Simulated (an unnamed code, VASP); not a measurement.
# Cross-check of Na8Ca4Si22B10O67 (glassy 63SiO2-14B2O3-11Na2O-11CaO (mol %)) between VASP and the unnamed code, part 2 of 2

Wanted: the spread between two codes on one cell, functional and k mesh. Of the first pair: The structure shown is the start of the unnamed-code relaxation below; VASP solves that cell, so the two are compared at the walk's first step.

VASP 6.6.1 and the unnamed code.

So far. Step 3 (VASP: single point, PBE, start cell, pair 1): The run ends at a pressure of -0.05 GPa, with forces up to 5.5 eV/Å.

**6. VASP: single point, PBE, relaxed cell, pair 2**

Level of this step: PBE; plane waves and PAW (Si, B, Na_pv, Ca_sv, O) (VASP).

The same cell, functional and mesh now go to VASP, with its own data sets.

File INCAR:

```
SYSTEM = Na8Ca4Si22B10O67
PREC = Accurate
ENCUT = 600
EDIFF = 1E-06
NELM = 120
ISMEAR = 0
SIGMA = 0.01
LREAL = Auto
ALGO = Normal
GGA = PE
NBANDS = 400
LORBIT = 11
LWAVE = .FALSE.
LCHARG = .FALSE.
ISIF = 2
LASPH = .TRUE.
GGA_COMPAT = .FALSE.
EFERMI = MIDGAP
NCORE = 4
```

File POSCAR:

```
Na8Ca4Si22B10O67
1.0
   11.3403770000     -0.0413080000      0.0958270000
   -0.0413080000     11.2831760000      0.1609760000
    0.0958270000      0.1609760000     11.3277400000
Si B Na Ca O
22 10 8 4 67
Direct
    0.0587300000      0.0202800000      0.2221100000
    0.4216900000      0.8469000000      0.3378100000
    0.6287800000      0.8368900000      0.1773500000
    0.0504100000      0.4133800000      0.2543900000
    0.7713700000      0.2535700000      0.9394700000
    0.6685200000      0.5987300000      0.3269700000
    0.8105500000      0.3824700000      0.3961400000
    0.0609500000      0.2041000000      0.6925700000
    0.6136000000      0.8463300000      0.8916800000
    0.1001300000      0.0525500000      0.4862000000
    0.8366800000      0.5909700000      0.8250100000
    0.8340200000      0.9085800000      0.7396100000
    0.6833800000      0.6097500000      0.5973000000
    0.2415100000      0.3832000000      0.6386700000
    0.4792800000      0.4786900000      0.7231800000
    0.6161700000      0.4587400000      0.9445200000
    0.5074500000      0.8144100000      0.5962500000
    0.1571000000      0.0893600000      0.0060600000
    0.3543800000      0.1133400000      0.4274000000
    0.4912900000      0.0740200000      0.6514100000
    0.9654700000      0.8210900000      0.5174800000
    0.3907500000      0.5862100000      0.2981200000
    0.9974900000      0.2398900000      0.0815600000
    0.4067000000      0.5185700000      0.0611200000
    0.8982600000      0.3650100000      0.7727300000
    0.3964600000      0.7199700000      0.7972600000
    0.0533200000      0.0034900000      0.8250100000
    0.2730500000      0.0465100000      0.8035700000
    0.2595200000      0.3559700000      0.3805700000
    0.6644800000      0.0734300000      0.8084600000
[... 75 atom lines left out ...]
    0.3436600000      0.2442400000      0.3605900000
    0.7442200000      0.8252600000      0.8234000000
    0.9270800000      0.4729900000      0.8104200000
    0.5837400000      0.5028300000      0.6198300000
    0.5828000000      0.9824200000      0.8498800000
    0.9686900000      0.3176300000      0.6852000000
```

File KPOINTS:

```
Automatic mesh
0
Gamma
1 1 1
0 0 0
```

Potentials, in the order of the species: Si, B, Na_pv, Ca_sv and O (PBE family, release 64).

On the command line:

```
mpirun -np 16 vasp_gam
```

The program printed:

```text
[... set-up lines as in an earlier step ...]
 entering main loop
       N       E                     dE             d eps       ncg     rms          rms(c)
DAV:   1     0.814239399586E+04    0.81424E+04   -0.36930E+05   800   0.183E+03
DAV:   2     0.196191462241E+03   -0.79462E+04   -0.74607E+04   928   0.474E+02
DAV:   3    -0.863729588010E+03   -0.10599E+04   -0.10372E+04   896   0.192E+02
DAV:   4    -0.922539868979E+03   -0.58810E+02   -0.58113E+02  1008   0.483E+01
[...]
DAV:  18    -0.821344281422E+03    0.18450E-06   -0.22277E-05   896   0.954E-03    0.110E-02
DAV:  19    -0.821344283947E+03   -0.25250E-05   -0.10942E-05   888   0.812E-03    0.615E-03
DAV:  20    -0.821344283950E+03   -0.33906E-08   -0.42977E-06   864   0.603E-03
   1 F= -.82134428E+03 E0= -.82134428E+03  d E =0.000000E+00
```

OUTCAR, selected parts (step 6):

```text
  Total       -0.6165610      0.0679500     -0.2457028      0.2406411      0.2237604      0.0008367
  in kB       -0.6817259      0.0751317     -0.2716714      0.2660747      0.2474098      0.0009251
  external PRESSURE =      -0.2927552 kB  Pullay stress =       0.0000000 kB

 POSITION                                       TOTAL-FORCE (eV/Angst)
 -----------------------------------------------------------------------------------
      0.68647      0.26215      2.52490         0.005598      0.039806      0.016336
      4.77951      9.59268      4.00336        -0.035767      0.019327     -0.002319
      7.11303      9.44535      2.20395        -0.008364     -0.064789     -0.081345
      0.57897      4.70311      2.95304         0.024770      0.010201      0.005464
      8.82718      2.98044     10.75681        -0.011878     -0.027244      0.016614
      7.58787      6.78060      3.86427         0.005018      0.000465     -0.012214
      9.21410      4.34576      4.62661         0.038516      0.042023     -0.059404
      0.74913      2.41187      7.88395        -0.013876      0.041648     -0.045668
[...]
0.33554      1.72933      6.45645         0.007821     -0.005847      0.005616
      1.17598      9.91042      3.29417         0.084189      0.013722      0.016929
     10.62408     10.52620      2.38186        -0.027533      0.022299     -0.031650
      5.44635      9.41089      2.52019         0.018900     -0.005959     -0.032285
     10.54124      7.78599     10.16129         0.048358      0.039467      0.027110
[...]
-----------------------------------------------------------------------------------
    total drift:                                0.022674      0.014406      0.004152

  FREE ENERGIE OF THE ION-ELECTRON SYSTEM (eV)
  ---------------------------------------------------
  free  energy   TOTEN  =      -821.3442839500 eV

  energy  without entropy=     -821.3442839500  energy(sigma->0) =     -821.34428395

[... 1 part as in an earlier step ...]

[... 2 further parts left out ...]
[key lines of the parts left out:]
E-fermi :   3.5519
```

The run ends at a pressure of -0.03 GPa, with forces up to 0.14 eV/Å.

**7. Comparison**

What differs besides the data sets and the points named for the pairs above, as far as they apply: the data sets hold 632 valence electrons in the unnamed code (on its default PAW (the set named soft_2) files) and 616 in VASP; the cutoff is 420 eV in the unnamed code and 600 eV in VASP (PREC = Accurate, projectors in real space). Total energies have different zeros and are not compared.

Both answers:

| quantity | unnamed code | VASP | difference |
| --- | --- | --- | --- |
| pressure (GPa) | -0.02 | -0.03 | +0.01 |
| gap on the k mesh (eV) | 3.532 | 3.530 | +0.002 |

Forces on 7 of the 111 atoms, those with the largest forces and the largest differences (eV/Å; atoms numbered as in POSCAR):

| atom | unnamed code x, y, z | VASP x, y, z |
| --- | --- | --- |
| Si3 | 0.002, 0.016, -0.008 | -0.008, -0.065, -0.081 |
| Si14 | 0.009, -0.002, -0.013 | 0.052, -0.057, -0.033 |
| B28 | -0.005, 0.007, -0.015 | 0.063, 0.009, -0.072 |
| B31 | -0.021, 0.026, -0.010 | -0.123, -0.051, 0.029 |
| O59 | 0.007, 0.006, 0.001 | 0.084, 0.014, 0.017 |
| O73 | 0.003, -0.001, 0.004 | 0.035, 0.087, 0.054 |
| O92 | -0.001, 0.013, 0.004 | -0.032, 0.070, 0.034 |

The forces differ by 25 meV/Å r.m.s., where the r.m.s. force is 0.008 eV/Å in the unnamed code and 0.026 eV/Å in VASP: the atoms lie near their places of rest in the unnamed code, so a percentage would say little (all taken over all components). A gap on the mesh is an upper bound, since the band edges may lie between its points.

**8. Outcome**

- r.m.s. force difference (single point, PBE, start cell, pair 1): 2.2 % of the r.m.s. force
- r.m.s. force difference (single point, PBE, relaxed cell, pair 2): 25 meV/Å

In words: The r.m.s. force difference is 25 meV/Å (single point, PBE, relaxed cell, pair 2), beyond the 12 meV/Å picked in this series as the mark of a large difference. The data sets hold unlike numbers of valence electrons (632 in the unnamed code and 616 in VASP), so part of the differences may come from the potentials. What causes the difference of the single point, PBE, relaxed cell, pair 2 pair stays open here. How closely two codes agree says nothing of how well the functional describes the real material.

[Lines on the potential files, build, host, timing and source positions are cut from VASP's logs without a mark.]

[Logs are printed without paths, hosts, clocks, repeated set-up lines and the standing remarks that a program may print on its own settings, such as how far it seeks lower states.]

[Hosts, paths, dates, database ids (printed as entryN), source tags and the programs' standing remarks are cut or masked in the printed files.]

[VASP runs that did not converge can be left out without a line of their own.]
